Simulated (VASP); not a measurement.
VASP runs on GePt (space group Pnma) share one base input (PBE GGA, plane waves, VASP's PBE PAW potentials (set 64)) and change the settings named in each case.

**INCAR**
```
SYSTEM = GePt
PREC = Accurate; ENCUT = 300; LREAL = .FALSE.
LASPH = .TRUE.
EDIFF = 1E-6; NELM = 100; ALGO = Normal
LMAXMIX = 6
ISMEAR = -1; SIGMA = 0.1
GGA = PE
ISIF = 2
LWAVE = .FALSE.; LCHARG = .FALSE.
```

KPOINTS:
```
Automatic mesh
0
Gamma
3 5 3
0 0 0
```

POSCAR:
```
GePt
5.756010
  1.0000000000   0.0000000000   0.0000000000
  0.0000000000   0.6480235441   0.0000000000
  0.0000000000   0.0000000000   1.0617702193
Ge Pt
4 4
Cartesian
  0.8139300000   0.4860176581   0.6243315067
  0.1860700000   0.1620058860   0.4374387126
  0.6860700000   0.1620058860   0.0934463970
  0.3139300000   0.4860176581   0.9683238223
  0.0018500000   0.4860176581   0.2046137390
  0.9981500000   0.1620058860   0.8571564803
  0.4981500000   0.1620058860   0.7354988486
  0.5018500000   0.4860176581   0.3262713707
```

POTCAR, in this order: Ge_d Pt (PBE.64 set). Program: vasp_std.

| change | E(σ→0) (eV/atom) | pressure (GPa) | largest force (eV/Å) | −TS (eV) |
|---|---|---|---|---|
| base run | -5.7607 | 3.86 | 0.107 | -0.0813 |
| GGA removed, POTCAR Ge_d Pt (LDA.64 set) | -6.8422 | -6.09 | 0.095 | -0.0813 |
| GGA_COMPAT = .FALSE., LNONCOLLINEAR = .TRUE., LSORBIT = .TRUE., MAGMOM = 0.0 0.0 0.0 0.0 0.0 0.0 0.0 0.0 0.0 0.0 0.0 0.0 0.0 0.0 0.0 0.0 0.0 0.0 0.0 0.0 0.0 0.0 0.0 0.0, program vasp_ncl | -5.9258 | 3.79 | 0.106 | -0.0822 |
| KPOINTS 1×2×1 Γ-centred mesh | -5.7476 | -0.63 | 0.908 | -0.0315 |
 Energies of different potentials or functionals have different zeros.  Unless said otherwise, spin-orbit coupling is left out, though it shifts the bands of the heavy elements here. At 300 eV the pressure can carry a Pulay error.

Left out are runs that ran out of time, are held back, or changed the cell or the kind of run, fixed moments of cells without a moment, rows past the twelfth, gaps on odd meshes, pressures of charged cells and columns that move by less than the noise.

The structure comes from a computed database's GePt entry (Pnma); how it stands against other phases isn't given here. The cell was not relaxed at this level, forces remain on its atoms.
